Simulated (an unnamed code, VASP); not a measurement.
Two plane-wave programs on LaAs

Contents of POSCAR:

```
LaAs
1.0
   -0.0588222760      3.4001315603      3.4001315603
    3.4001315603     -0.0588222760      3.4001315603
    3.3413092843      3.3413092843      0.0000000000
La As
1 1
Direct
   -0.0036279310     -0.0036279310      0.0036279310
    0.2536279310      0.2536279310      0.2463720690
```

File INCAR.step1:

```
SYSTEM = LaAs
PREC     = Accurate       ! precision mode
ENCUT    = 520            ! plane-wave cutoff, eV
ISMEAR   = 0              ! smearing method
SIGMA    = 0.01           ! smearing width, eV
LREAL    = .FALSE.        ! projectors in reciprocal space
LASPH    = .TRUE.         ! aspherical terms in the spheres
NELM     = 100            ! most SCF steps
NBANDS   = 15             ! bands
GGA      = PE             ! functional
ALGO     = Normal         ! electronic algorithm
EDIFF    = 1E-4           ! SCF threshold, eV
LWAVE    = .TRUE.         ! write WAVECAR
LCHARG   = .FALSE.        ! write CHGCAR
```

INCAR.step2

```
SYSTEM = LaAs
PREC     = Accurate       ! precision mode
ENCUT    = 520            ! plane-wave cutoff, eV
EDIFF    = 1E-7           ! SCF threshold, eV
ISMEAR   = 0              ! smearing method
SIGMA    = 0.01           ! smearing width, eV
LREAL    = .FALSE.        ! projectors in reciprocal space
LASPH    = .TRUE.         ! aspherical terms in the spheres
NELM     = 100            ! most SCF steps
ALGO     = Normal         ! electronic algorithm
ISIF     = 2              ! what is computed and relaxed
LWAVE    = .FALSE.        ! write WAVECAR
LCHARG   = .TRUE.         ! write CHGCAR
METAGGA  = R2SCAN         ! meta-GGA
LMIXTAU  = .TRUE.       
LELF     = .TRUE.         ! ELF
LVHAR    = .TRUE.       
NBANDS   = 15             ! bands
ISTART   = 1
```

File KPOINTS:

```
regular mesh
0
G
  6 6 6
  0 0 0
```

Input for the unnamed code:

```yaml
crystal:
  lattice:
    - [-0.058822276, 3.4001315603, 3.4001315603]
    - [3.4001315603, -0.058822276, 3.4001315603]
    - [3.3413092843, 3.3413092843, 0.0]
  atoms:
    - { symbol: La, position: [-0.003627931, -0.003627931, 0.003627931] }
    - { symbol: As, position: [0.253627931, 0.253627931, 0.246372069] }
kpoints:
  mp_grid: { grid: [6, 6, 6] }
  band_path:
    path:
      - [0.0, 0.0, 0.0]
      - [-0.5, -0.5, 0.0]
      - [-0.375, -0.375, 0.25]
      - [-0.375, 0.0, 0.375]
      - [0.0, 0.0, 0.5]
      - [-0.5, -0.25, 0.25]
    npoints: 1
hamiltonian:
  xc: r2scan
scf:
  occupations: { method: fixed }
  n_extra_bands: 4
output:
  forces: true
  stress: true
  eigenvalues: true
```

Change from the starting cell: shear_xy strain -3.5%.

Alike in both runs: task single point; functional r2SCAN; k mesh 6 × 6 × 6; no spin polarisation.

|  | VASP | unnamed code |
| --- | --- | --- |
| version | VASP 6.6.1 | unnamed code |
| potentials or method | VASP PAW PBE potentials, release 64 (La, As) | plane waves, PAW |
| plane-wave cutoff (eV) | 520 | 500 |
| occupations | gaussian, width 0.01 eV | fixed |
| valence electrons in the cell | 16 | 26 |

```tsv
	VASP	unnamed code	unnamed code less VASP
gap on the k mesh at the Fermi level (eV)	1.68	1.68	+0.002
pressure (GPa)	-0.1	0.0	+0.06
largest component of the traceless stress (GPa)	0.31	0.31	-0.005
```

The two sets of potentials don't hold the same shells in valence.

Caveats: the PAW data sets were made with another functional, which shifts forces and pressure a little (VASP); spin-orbit coupling is left out, which moves the levels of the heavy elements. A k mesh can miss the band edges.
